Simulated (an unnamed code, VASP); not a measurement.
LuBi: VASP beside the unnamed code

```xyz
2
Lattice="3.8194 0.0000 0.0000 0.0000 3.8194 0.0000 0.0000 0.0000 3.8194" Properties=species:S:1:pos:R:3 pbc="T T T"
Lu    0.0000    0.0000    0.0000
Bi    1.9097    1.9097    1.9097
```

Alike in both runs: task single point; functional PBEsol; k mesh 4 × 4 × 4; occupations fermi-dirac, width 0.02 eV; no spin polarisation.

|  | VASP | unnamed code |
| --- | --- | --- |
| version | VASP 6.6.1 | unnamed code |
| potentials or method | VASP PAW PBE potentials, release 64 (Lu, Bi_d) | plane waves |
| plane-wave cutoff (eV) | 600 | 680 |
| valence electrons in the cell | 40 | 48 |

The unnamed code gave:

- pressure (GPa): -2.2

Problem. What did VASP give for the same quantities?

Solution. Pressure (GPa): -2.8.

VASP's potentials were made for PBE, not for PBEsol. The functional is the same, so the differences come from potentials, cutoffs and numerics. VASP's potentials hold 40 valence electrons a cell and the unnamed code's 48, so a difference there can come from the potentials and not from the codes.

The k mesh is coarse, so the values compare programs but aren't converged. Neither program's run includes spin-orbit coupling.

How long it took:

|  | VASP | unnamed code |
| --- | --- | --- |
| wall time | not given | 2.4 s |
| run on | 1 core | 4 threads |
| processor | Intel Xeon 8259CL | not recorded |
| launch command | `mpirun -np 1 vasp_std > vasp.out` | `dft run input.yaml --threads 4 --pin off --max-ram 3686MiB --backend cpu --events-out ev --progress --plain --runs-dir out` |

Each run was timed once on a host shared with other jobs, which can slow it. A time includes anything else that the run computed. The unnamed code was a development build.
